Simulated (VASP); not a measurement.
# WS2 (Tungstenite): GW quasiparticle gap, part 2 of 4

Aim: the quasiparticle gap of WS2 (Tungstenite), and what it costs to get it. The cell has space group P6_3/mmc. The start is a cell from a database of measured crystal structures.

VASP 6.6.1, plane waves and PAW; the level of theory is named at each step.

Still holding for the runs below: This run has no spin polarisation, although W can carry a moment.

So far. Step 2 (Relaxation): At LDA, with these data sets, the largest force is down to 0.0048 eV/Å.

The database entry behind the starting cell differs from later determinations by our own check (an axis about 1.4 % long against later determinations), so it need not match the best structure at ambient conditions.

## (3) Ground state

This step: LDA, spin-orbit coupling, no spin polarisation; plane waves and PAW (W_sv_GW, S_GW) (VASP 6.6.1).

The orbitals come from a self-consistent LDA run with a tight EDIFF and a narrow smearing. KPOINTS_OPT adds the bands along a path, which shows whether the mesh holds the band edges.

File INCAR:

```
SYSTEM = WS2
PREC = Accurate
ENCUT = 340
EDIFF = 1E-08
NELM = 100
ISMEAR = 0
SIGMA = 0.01
LREAL = .FALSE.
ALGO = Normal
GGA = CA
LNONCOLLINEAR = .TRUE.
MAGMOM = 0 0 0 0 0 0 0 0 0 0 0 0 0 0 0 0 0 0
NBANDS = 64
GGA_COMPAT = .FALSE.
LASPH = .TRUE.
LSORBIT = .TRUE.
LMAXMIX = 4
LORBIT = 11
LWAVE = .TRUE.
LCHARG = .FALSE.
KPAR = 8
```

File POSCAR:

```
WS2
1.0
    3.1800000000      0.0000000000      0.0000000000
   -1.5900000000      2.7539607840      0.0000000000
    0.0000000000      0.0000000000     12.5000000000
W S
2 4
Direct
    0.3333333333      0.6666666667      0.2500000000
    0.6666666667      0.3333333333      0.7500000000
    0.3333333333      0.6666666667      0.6260344509
    0.6666666667      0.3333333333      0.1260344509
    0.3333333333      0.6666666667      0.8739655491
    0.6666666667      0.3333333333      0.3739655491
```

File KPOINTS:

```
Automatic mesh
0
Gamma
6 6 2
0 0 0
```

File KPOINTS_OPT:

```
Line mode
12
Line-mode
Reciprocal
  0.00000000   0.00000000   0.00000000 GAMMA
  0.50000000   0.00000000   0.00000000 M

  0.50000000   0.00000000   0.00000000 M
  0.33333333   0.33333333   0.00000000 K

  0.33333333   0.33333333   0.00000000 K
  0.00000000   0.00000000   0.00000000 GAMMA

  0.00000000   0.00000000   0.00000000 GAMMA
  0.00000000   0.00000000   0.50000000 A

  0.00000000   0.00000000   0.50000000 A
  0.50000000   0.00000000   0.50000000 L

  0.50000000   0.00000000   0.50000000 L
  0.33333333   0.33333333   0.50000000 H

  0.33333333   0.33333333   0.50000000 H
  0.00000000   0.00000000   0.50000000 A

  0.50000000   0.00000000   0.50000000 L
  0.50000000   0.00000000   0.00000000 M

  0.33333333   0.33333333   0.00000000 K
  0.33333333   0.33333333   0.50000000 H
```

Potentials, in the order of the species: W_sv_GW and S_GW (LDA family, release 64).

Launch:

```
> mpirun -np 8 vasp_ncl
```

Log:

```text
[banner, memory and clock lines left out]
running    8 mpi-ranks, on    1 nodes
 distrk:  each k-point on    1 cores,    8 groups
 distr:  one band on    1 cores,    1 groups

 POSCAR found type information on POSCAR W S
 POSCAR found :  2 types and       6 ions
 [... a notice as in an earlier step ...]

 LDA part: xc-table for (Slater(with rela. corr.)+CA(PZ))
 , standard interpolation
 POSCAR, INCAR and KPOINTS ok, starting setup
 FFT: planning ... GRIDC
 FFT: planning ... GRID_SOFT
 FFT: planning ... GRID
 WAVECAR not read
 entering main loop
       N       E                     dE             d eps       ncg     rms          rms(c)
DAV:   1     0.386361179188E+03    0.38636E+03   -0.23402E+04  2032   0.110E+03
DAV:   2    -0.315867972220E+02   -0.41795E+03   -0.40893E+03  2248   0.334E+02
DAV:   3    -0.638561663001E+02   -0.32269E+02   -0.32055E+02  2208   0.954E+01
DAV:   4    -0.651686997598E+02   -0.13125E+01   -0.13102E+01  2544   0.189E+01
DAV:   5    -0.651957053270E+02   -0.27006E-01   -0.26984E-01  2432   0.286E+00    0.105E+02
DAV:   6    -0.602479383905E+02    0.49478E+01   -0.26032E+01  2048   0.214E+01    0.983E+01
DAV:   7    -0.605442136184E+02   -0.29628E+00   -0.11690E+01  2192   0.150E+01    0.678E+00
DAV:   8    -0.597504460651E+02    0.79377E+00   -0.31384E+00  2152   0.817E+00    0.263E+00
DAV:   9    -0.597768924660E+02   -0.26446E-01   -0.31649E-01  2360   0.237E+00    0.137E+00
DAV:  10    -0.597722871422E+02    0.46053E-02   -0.21972E-02  2232   0.809E-01    0.575E-01
DAV:  11    -0.597718548525E+02    0.43229E-03   -0.76860E-03  2472   0.428E-01    0.113E+00
DAV:  12    -0.597714647892E+02    0.39006E-03   -0.15289E-03  2360   0.186E-01    0.310E-01
DAV:  13    -0.597714733805E+02   -0.85913E-05   -0.17618E-04  2320   0.639E-02    0.570E-02
DAV:  14    -0.597714700732E+02    0.33073E-05   -0.53251E-05  2384   0.346E-02    0.290E-02
DAV:  15    -0.597714682215E+02    0.18517E-05   -0.10940E-05  2304   0.165E-02    0.777E-03
DAV:  16    -0.597714684245E+02   -0.20304E-06   -0.80689E-07  2240   0.422E-03    0.399E-03
DAV:  17    -0.597714683862E+02    0.38300E-07   -0.68513E-08  2192   0.124E-03    0.711E-04
DAV:  18    -0.597714683364E+02    0.49816E-07   -0.69889E-09  1472   0.502E-04    0.202E-03
DAV:  19    -0.597714683382E+02   -0.17626E-08   -0.12387E-08  1544   0.612E-04
   1 F= -.59771468E+02 E0= -.59771468E+02  d E =-.122661E-76  mag=    -0.0000     0.0000     0.0000
 Start KPOINTS_OPT (optional k-point list driver)
k-point batch [1-14\108]
       N       E                     dE             ncg
DAV:   1    -0.191052892187E+04   -0.13352E+05     2040
DAV:   2    -0.790901648028E+04   -0.59985E+04     2264
DAV:   3    -0.837601190859E+04   -0.46700E+03     2200
DAV:   4    -0.839791565469E+04   -0.21904E+02     2680
DAV:   5    -0.839836568667E+04   -0.45003E+00     2368
DAV:   6    -0.839838349945E+04   -0.17813E-01     2736
DAV:   7    -0.839838418664E+04   -0.68720E-03     2496
DAV:   8    -0.839838421754E+04   -0.30900E-04     2704
DAV:   9    -0.839838421924E+04   -0.16958E-05     2272
DAV:  10    -0.839838421935E+04   -0.11462E-06     1896
DAV:  11    -0.839838421937E+04   -0.10532E-07     1568
DAV:  12    -0.839838421936E+04    0.86584E-09     1552
[...]
k-point batch [99-108\108]
       N       E                     dE             ncg
DAV:   1     0.450510878883E+04   -0.19655E+05     1576
DAV:   2     0.815013570946E+03   -0.36901E+04     1608
DAV:   3     0.535207677393E+03   -0.27981E+03     1592
DAV:   4     0.523866240869E+03   -0.11341E+02     1864
DAV:   5     0.523675260287E+03   -0.19098E+00     1584
DAV:   6     0.523667873154E+03   -0.73871E-02     1928
DAV:   7     0.523667719843E+03   -0.15331E-03     1712
DAV:   8     0.523667716246E+03   -0.35974E-05     1872
DAV:   9     0.523667716170E+03   -0.75583E-07     1464
DAV:  10     0.523667716168E+03   -0.16557E-08     1088
 writing wavefunctions
```

Run time: 2.4 min. Hardware: 8 MPI ranks of Intel Xeon 6975P-C (Granite Rapids), shared host; peak memory 3.1 GiB; 18 min of CPU time.

From OUTCAR (step 3):

```text
 Found     14 irreducible k-points:

   k-points           NKPTS =     14   k-points in BZ     NKDIM =     14   number of bands    NBANDS=     64

   dimension x,y,z NGX =    20 NGY =   20 NGZ =   80
   dimension x,y,z NGXF=    40 NGYF=   40 NGZF=  160

   ENCUT  =  340.0 eV  24.99 Ry    5.00 a.u.   4.78  4.78 18.79*2*pi/ulx,y,z

   NELECT =      52.0000    total number of electrons

 E-fermi :   7.4341

 k-point     1 :       0.0000    0.0000    0.0000
  band No.  band energies     occupation
    ...
     48       5.7502      1.00000
     49       6.1812      1.00000
     50       6.1812      1.00000
     51       7.3046      1.00000
     52       7.3046      1.00000
     53       9.3988      0.00000
     54       9.3988      0.00000
     55       9.4148      0.00000
     56       9.4157      0.00000
     57       9.4480      0.00000
    ...

 k-point     2 :       0.1667    0.0000    0.0000
  band No.  band energies     occupation
    ...
     48       5.8501      1.00000
     49       6.0903      1.00000
     50       6.0903      1.00000
     51       6.4754      1.00000
     52       6.4754      1.00000
     53       8.7768      0.00000
     54       8.7768      0.00000
     55       9.1977      0.00000
     56       9.1977      0.00000
     57       9.2959      0.00000
    ...

  Total       -4.6877723     -4.6877723     -2.3601737      0.0000000      0.0000000      0.0000000
  in kB      -68.6091771    -68.6091771    -34.5429694      0.0000000      0.0000000      0.0000000
  external PRESSURE =     -57.2537746 kB  Pullay stress =       0.0000000 kB

  energy-cutoff  :      340.00
  volume of cell :      109.47
      direct lattice vectors                 reciprocal lattice vectors
     3.180000000  0.000000000  0.000000000     0.314465409  0.181556688  0.000000000
    -1.590000000  2.753960784  0.000000000     0.000000000  0.363113377  0.000000000
     0.000000000  0.000000000 12.500000000     0.000000000  0.000000000  0.080000000

 POSITION                                       TOTAL-FORCE (eV/Angst)
 -----------------------------------------------------------------------------------
     -0.00000      1.83597      3.12500        -0.000000      0.000000     -0.000000
      1.59000      0.91799      9.37500         0.000000     -0.000000     -0.000000
     -0.00000      1.83597      7.82543         0.000000     -0.000000      0.015281
      1.59000      0.91799      1.57543        -0.000000      0.000000      0.015281
     -0.00000      1.83597     10.92457         0.000000      0.000000     -0.015281
      1.59000      0.91799      4.67457        -0.000000      0.000000     -0.015281
 -----------------------------------------------------------------------------------
    total drift:                               -0.000000     -0.000000      0.000000

  FREE ENERGIE OF THE ION-ELECTRON SYSTEM (eV)
  ---------------------------------------------------
  free  energy   TOTEN  =       -59.7714683382 eV

  energy  without entropy=      -59.7714683382  energy(sigma->0) =      -59.77146834

 Spin-Orbit-Coupling matrix elements
 Ion:    1  E_soc:     -3.2467522
 Ion:    2  E_soc:     -3.2467522
 Ion:    3  E_soc:     -0.0035260
 Ion:    4  E_soc:     -0.0035260
 Ion:    5  E_soc:     -0.0035260
 Ion:    6  E_soc:     -0.0035260

 total charge
# of ion       s       p       d       f       tot
--------------------------------------------------
    1        3.074   6.024   3.101   0.065  12.264
    2        3.074   6.024   3.101   0.065  12.264
    3        1.347   2.313   0.080   0.000   3.740
    4        1.347   2.313   0.080   0.000   3.740
    5        1.347   2.313   0.080   0.000   3.740
    6        1.347   2.313   0.080   0.000   3.740
--------------------------------------------------
tot         11.534  21.302   6.521   0.131  39.487

 magnetization (x)
# of ion       s       p       d       f       tot
--------------------------------------------------
    1        0.000  -0.000   0.000   0.000   0.000
    2       -0.000   0.000  -0.000   0.000  -0.000
    3        0.000   0.000   0.000   0.000   0.000
    4       -0.000  -0.000   0.000   0.000  -0.000
    5       -0.000  -0.000   0.000   0.000  -0.000
    6        0.000   0.000   0.000   0.000   0.000
--------------------------------------------------
tot         -0.000  -0.000  -0.000   0.000  -0.000

 magnetization (y)
# of ion       s       p       d       f       tot
--------------------------------------------------
    1        0.000   0.000   0.000   0.000   0.000
    2        0.000   0.000   0.000   0.000   0.000
    3        0.000   0.000   0.000   0.000   0.000
    4        0.000   0.000   0.000   0.000   0.000
    5        0.000   0.000   0.000   0.000   0.000
    6       -0.000   0.000   0.000   0.000  -0.000
--------------------------------------------------
tot          0.000   0.000   0.000   0.000   0.000

 magnetization (z)
# of ion       s       p       d       f       tot
--------------------------------------------------
    1        0.000   0.000   0.000   0.000   0.000
    2        0.000   0.000   0.000   0.000   0.000
    3        0.000   0.000   0.000   0.000   0.000
    4        0.000   0.000   0.000   0.000   0.000
    5        0.000   0.000   0.000   0.000   0.000
    6        0.000   0.000   0.000   0.000   0.000
--------------------------------------------------
tot          0.000   0.000   0.000   0.000   0.000

[... 3 parts as in an earlier step ...]

[... 7 further parts left out ...]
```

Numbers from this step:

```yaml
free_energy_toten: -59.7715 eV
fermi_energy: 7.434 eV
pressure: -5.725 GPa
least_gap_on_mesh_and_path: 0.9276 eV
least_direct_gap_on_mesh_and_path: 1.493 eV
```

The spin moment in the PAW sphere vanishes on all atoms.

On-site spin-orbit energy by atom:

| atom | on-site spin-orbit energy (eV) |
| --- | --- |
| W1 | -3.25 |
| W2 | -3.25 |
| S3 | 0.00 |
| S4 | 0.00 |
| S5 | 0.00 |
| S6 | 0.00 |

The highest empty bands on the path are converged less tightly, to about 0.1 eV. Electronic bands along the path, in eV, zero at the valence-band top; v1 is the highest filled band, c1 the lowest empty one:

| point | v4 | v3 | v2 | v1 | c1 | c2 | c3 | c4 |
| --- | --- | --- | --- | --- | --- | --- | --- | --- |
| Γ | -1.12 | -1.12 | 0.00 | 0.00 | 2.09 | 2.10 | 2.11 | 2.11 |
| 0.45 of the way | -1.46 | -1.46 | -1.34 | -1.34 | 1.27 | 1.27 | 1.81 | 1.81 |
| M | -1.59 | -1.59 | -1.49 | -1.49 | 1.97 | 1.97 | 2.01 | 2.01 |
| 0.45 of the way | -1.41 | -1.41 | -1.01 | -1.01 | 1.69 | 1.69 | 1.93 | 1.93 |
| K | -0.97 | -0.97 | -0.51 | -0.51 | 0.98 | 0.98 | 1.02 | 1.02 |
| 0.45 of the way | -1.71 | -1.71 | -1.47 | -1.47 | 0.93 | 0.93 | 1.76 | 1.76 |
| Γ | -1.12 | -1.12 | 0.00 | 0.00 | 2.09 | 2.10 | 2.11 | 2.11 |
| 0.45 of the way | -0.76 | -0.76 | -0.06 | -0.06 | 2.10 | 2.10 | 2.11 | 2.11 |
| A | -0.31 | -0.31 | -0.31 | -0.31 | 2.10 | 2.10 | 2.10 | 2.10 |
| 0.45 of the way | -1.35 | -1.35 | -1.35 | -1.35 | 1.61 | 1.61 | 1.61 | 1.61 |
| L | -1.54 | -1.54 | -1.54 | -1.54 | 1.99 | 1.99 | 1.99 | 1.99 |
| 0.55 of the way | -1.30 | -1.30 | -0.96 | -0.96 | 1.57 | 1.57 | 1.76 | 1.76 |
| H | -0.96 | -0.96 | -0.54 | -0.54 | 0.99 | 0.99 | 1.02 | 1.02 |
| 0.55 of the way | -1.58 | -1.58 | -1.40 | -1.40 | 1.22 | 1.22 | 1.48 | 1.48 |
| A | -0.31 | -0.31 | -0.31 | -0.31 | 2.10 | 2.10 | 2.10 | 2.10 |
| jump to L | -1.54 | -1.54 | -1.54 | -1.54 | 1.99 | 1.99 | 1.99 | 1.99 |
| 0.45 of the way | -1.58 | -1.58 | -1.51 | -1.51 | 1.98 | 1.98 | 2.01 | 2.01 |
| M | -1.59 | -1.59 | -1.49 | -1.49 | 1.97 | 1.97 | 2.01 | 2.01 |
| jump to K | -0.97 | -0.97 | -0.51 | -0.51 | 0.98 | 0.98 | 1.02 | 1.02 |
| 0.55 of the way | -0.97 | -0.97 | -0.52 | -0.52 | 0.99 | 0.99 | 1.02 | 1.02 |
| H | -0.96 | -0.96 | -0.54 | -0.54 | 0.99 | 0.99 | 1.02 | 1.02 |

Of the projections kept (W, S), the largest for each band there; the rest of the weight can lie on other orbitals:

| point | v4 | v3 | v2 | v1 | c1 | c2 | c3 | c4 |
| --- | --- | --- | --- | --- | --- | --- | --- | --- |
| Γ | W 0.78 | W 0.78 | W 0.69 | W 0.69 | S 0.51 | S 0.51 | S 0.52 | S 0.52 |
| M | S 0.58 | S 0.58 | W 0.61 | W 0.61 | W 0.94 | W 0.94 | W 0.94 | W 0.94 |
| K | W 0.80 | W 0.80 | W 0.77 | W 0.77 | W 0.93 | W 0.93 | W 0.93 | W 0.93 |
| Γ | W 0.78 | W 0.78 | W 0.69 | W 0.69 | S 0.51 | S 0.51 | S 0.52 | S 0.52 |
| A | W 0.65 | W 0.65 | W 0.65 | W 0.65 | S 0.52 | S 0.52 | S 0.52 | S 0.52 |
| L | W 0.53 | W 0.53 | W 0.53 | W 0.53 | W 0.94 | W 0.94 | W 0.94 | W 0.94 |

The cell has a gap of 0.928 eV on mesh and path and a pressure of -5.7 GPa, which holds the misfit of the given cell and coordinates with this functional, and any error of cutoff, mesh and data sets.

## (4) Empty bands, SOC yes, program vasp ncl

The next step needs empty bands that the ground-state run didn't converge, so the Hamiltonian is diagonalised exactly for NBANDS bands, in a single step. LOPTICS writes the k-derivatives of the orbitals (WAVEDER), which give the long-wavelength limit of the screening.

File INCAR:

```
SYSTEM = WS2
PREC = Accurate
ENCUT = 340
ISMEAR = 0
SIGMA = 0.01
LREAL = .FALSE.
GGA = CA
LNONCOLLINEAR = .TRUE.
MAGMOM = 0 0 0 0 0 0 0 0 0 0 0 0 0 0 0 0 0 0
NBANDS = 656
GGA_COMPAT = .FALSE.
LASPH = .TRUE.
LSORBIT = .TRUE.
LMAXMIX = 4
ALGO = Exact
NELM = 1
LWAVE = .TRUE.
LCHARG = .FALSE.
LOPTICS = .TRUE.
NEDOS = 1000
CSHIFT = 0.1
```

POSCAR is that of step 3.

KPOINTS is that of step 3.

Launch:

```
> mpirun -np 8 vasp_ncl
```

Log:

```text
[banner, memory and clock lines left out]
running    8 mpi-ranks, on    1 nodes
 distrk:  each k-point on    8 cores,    1 groups
 distr:  one band on    1 cores,    8 groups

 POSCAR found type information on POSCAR W S
 POSCAR found :  2 types and       6 ions
 [... a notice as in an earlier step ...]

 LDA part: xc-table for (Slater(with rela. corr.)+CA(PZ))
 , standard interpolation
 found WAVECAR, reading the header
  number of bands has changed, file:    64 present:   656
  trying to continue reading WAVECAR, but it might fail
 POSCAR, INCAR and KPOINTS ok, starting setup
 FFT: planning ... GRIDC
 FFT: planning ... GRID_SOFT
 FFT: planning ... GRID
 reading WAVECAR
 random initialization beyond band           64
 the WAVECAR file was read successfully
 initial charge from wavefunction
 entering main loop
       N       E                     dE             d eps       ncg     rms          rms(c)
DIA:   1    -0.597714683467E+02   -0.59771E+02    0.00000E+00     0   0.000E+00
   1 F= -.59771468E+02 E0= -.59771468E+02  d E =-.106096E-69  mag=    -0.0000     0.0000     0.0000
 writing wavefunctions
 optical routines
 imaginary and real dielectric function
 recalculating local potential from charge density
 direction            1
 direction            2
 direction            3
```

Run time: 2.2 min. Hardware: 8 MPI ranks; peak memory 4.9 GiB.

Parts of OUTCAR (step 4):

```text
 Found     14 irreducible k-points:

   k-points           NKPTS =     14   k-points in BZ     NKDIM =     14   number of bands    NBANDS=    656

   NELECT =      52.0000    total number of electrons

 E-fermi :   7.4278

 k-point     1 :       0.0000    0.0000    0.0000
  band No.  band energies     occupation
    ...
     48       5.7502      1.00000
     49       6.1812      1.00000
     50       6.1812      1.00000
     51       7.3046      1.00000
     52       7.3046      1.00000
     53       9.3987      0.00000
     54       9.3987      0.00000
     55       9.4147      0.00000
     56       9.4147      0.00000
     57       9.4480      0.00000
    ...

 k-point     2 :       0.1667    0.0000    0.0000
  band No.  band energies     occupation
    ...
     48       5.8501      1.00000
     49       6.0902      1.00000
     50       6.0902      1.00000
     51       6.4753      1.00000
     52       6.4753      1.00000
     53       8.7768      0.00000
     54       8.7768      0.00000
     55       9.1977      0.00000
     56       9.1977      0.00000
     57       9.2958      0.00000
    ...

  Total       -4.6872352     -4.6872352     -2.3562358      0.0000000      0.0000000      0.0000000
  in kB      -68.6013152    -68.6013152    -34.4853347      0.0000000      0.0000000      0.0000000
  external PRESSURE =     -57.2293217 kB  Pullay stress =       0.0000000 kB

 POSITION                                       TOTAL-FORCE (eV/Angst)
 -----------------------------------------------------------------------------------
     -0.00000      1.83597      3.12500         0.000000      0.000000      0.000000
      1.59000      0.91799      9.37500        -0.000000     -0.000000      0.000000
     -0.00000      1.83597      7.82543         0.000000      0.000000      0.015339
      1.59000      0.91799      1.57543        -0.000000      0.000000      0.015339
     -0.00000      1.83597     10.92457        -0.000000      0.000000     -0.015339
      1.59000      0.91799      4.67457         0.000000      0.000000     -0.015339
 -----------------------------------------------------------------------------------
    total drift:                               -0.000000     -0.000000      0.000000

  FREE ENERGIE OF THE ION-ELECTRON SYSTEM (eV)
  ---------------------------------------------------
  free  energy   TOTEN  =       -59.7714683467 eV

  energy  without entropy=      -59.7714683467  energy(sigma->0) =      -59.77146835

 plasma frequency squared (from intraband transitions) (eV^2)
  --------------------------------------------------------------------------------------
       0.000       0.000      -0.000
       0.000       0.000       0.000
       0.000       0.000       0.000

 Spin-Orbit-Coupling matrix elements
 Ion:    1  E_soc:     -3.2467538
 Ion:    2  E_soc:     -3.2467538
 Ion:    3  E_soc:     -0.0035260
 Ion:    4  E_soc:     -0.0035260
 Ion:    5  E_soc:     -0.0035260
 Ion:    6  E_soc:     -0.0035260

[... 8 parts as in an earlier step ...]

[... 5 further parts left out ...]
```

The gap is read on the k-mesh alone, so it is an upper bound where the band edges lie off the mesh.

A gap read on the k-mesh alone can miss the band edges.

This step gave:

```yaml
gap_on_the_k_mesh: 0.9308 eV
least_direct_gap_on_the_k_mesh: 1.493 eV
```

WAVECAR now holds 656 bands for 52 electrons. Its independent-particle dielectric tensor has xx, yy, zz = 16.3, 16.3, 9.1 on this mesh, which isn't tested for convergence in mesh or bands and lacks local fields.

[end of part 2 of 4]

[Lines on the potential files, build, host, timing and source positions are cut from VASP's logs without a mark.]

[Logs are printed without paths, hosts, clocks, repeated set-up lines and the standing remarks that a program may print on its own settings, such as how far it seeks lower states.]

[Hosts, paths, dates, database ids (printed as entryN), source tags and the programs' standing remarks are cut or masked in the printed files.]

[Pressures printed for these runs are not shown converged in the cutoff: they can be off by several GPa and have the wrong sign.]

[In band tables of VASP the shares of atoms and orbitals are scaled to a sum of 1 inside the atoms' spheres.]
